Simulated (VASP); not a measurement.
Here is the system:

```
AlB2
1.0
    1.43164    -2.47967     0.00000
    1.43164     2.47967     0.00000
    0.00000     0.00000     3.03755
Al B
1 2
Direct
  0.00000   0.00000   0.00000
  0.33333   0.66667   0.50000
  0.66667   0.33333   0.50000
```

Computed with PBE GGA, VASP's PBE PAW potentials (set 64) (plane waves; VASP). Run with 620 eV cut-off, 12×12×10 Γ-centred mesh, first-order Methfessel-Paxton smearing of 0.10 eV, potentials Al B.

Task: Estimate the energy per atom (σ→0), pressure, band gap (on the k-mesh) with the smallest direct gap where there is one.

Result: 
The band gap (on the k-mesh) is none (metal, semimetal or under 0.01 eV) and the energy per atom (σ→0) is -5.592 eV/atom. The pressure is 45.19 GPa.

Only differences to runs with the same potentials and settings are physical.

The compound is AlB2 in the AlB2 type structure. It was relaxed first under an external pressure of 45 GPa. The electron count is odd and the run is not spin-polarised, which forces a metal.
